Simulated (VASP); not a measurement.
VASP runs on KCrF₆ (space group R-3) share one base input (PBEsol GGA, plane waves, VASP's PBE PAW potentials (set 64)) and change the settings named in each case.

KPOINTS:
```
Automatic mesh
0
Gamma
3 3 3
0 0 0
```

**INCAR**
```
! general
SYSTEM  = KCrF6
PREC    = Accurate
ENCUT   = 400
LREAL   = F
LASPH   = T   ! aspherical one-centre terms

! electronic loop
EDIFF   = 1E-6   ! SCF stop (eV)
NELM    = 100
ALGO    = Normal   ! blocked Davidson
LMAXMIX = 4

! smearing
ISMEAR  = -1   ! Fermi-Dirac
SIGMA   = 0.02

! functional
GGA     = PS

! spin
ISPIN   = 2

! ions
ISIF    = 2   ! forces and stress, cell fixed

! output
LWAVE   = F
LCHARG  = F
LORBIT  = 11
```

**POSCAR**
```
KCrF6
8.4282160
  0.4330127515   0.2500000000   0.2809601700
 -0.4330127515   0.2500000000   0.2809601700
  0.0000000000  -0.5000000000   0.2809601700
K Cr F
1 1 6
Cartesian
  0.0000000000   0.0000000000   0.0000000000
  0.0000000000   0.0000000000   0.4214402550
  0.1380141543   0.1020975000   0.2996861653
 -0.1380141543  -0.1020975000   0.5431943446
 -0.1574261159   0.0684750000   0.2996861653
  0.1574261159  -0.0684750000   0.5431943446
  0.0194119616  -0.1705725000   0.2996861653
 -0.0194119616   0.1705725000   0.5431943446
```

POTCAR, in this order: K_sv Cr_pv F (PBE.64 set). Program: vasp_std. The INCAR's line for the spin-polarised start is left out here.

```tsv
change	E(σ→0) (eV/atom)	pressure (GPa)	largest force (eV/Å)	−TS (eV)
base run	-5.3702	-9.87	0.085	-0.0128
GGA removed, POTCAR K_sv Cr_pv F (LDA.64 set)	-5.6886	___	___	___
KPOINTS 1×1×1 Γ-centred mesh	-5.3057	-8.41	0.189	-0.0277
LDAU = .TRUE., LDAUJ = 0 0 0, LDAUL = -1 2 -1, LDAUTYPE = 2, LDAUU = 0 8.0 0	-4.4347	-7.46	0.320	0.0000
```

**Question.** Fill in the missing entries.

**Answer.** 
- GGA removed, POTCAR K_sv Cr_pv F (LDA.64 set), pressure (GPa): -13.87
- GGA removed, POTCAR K_sv Cr_pv F (LDA.64 set), largest force (eV/Å): 0.300
- GGA removed, POTCAR K_sv Cr_pv F (LDA.64 set), −TS (eV): -0.0119

Energies of different potentials or functionals have different zeros.  The run has a spin-polarised start. With the R-3 symmetry kept, the base run ends metallic, with 1 μB per cell. Other spin orders were not tried in this run. At 400 eV the pressure can carry a Pulay error.

Left out are runs that ran out of time, are held back, or changed the cell or the kind of run, fixed moments of cells without a moment, rows past the twelfth, gaps on odd meshes, pressures of charged cells and columns that move by less than the noise.

The structure comes from a computed database's KCrF6 entry (R-3); how it stands against other phases isn't given here. The cell was not relaxed at this level, forces remain on its atoms.
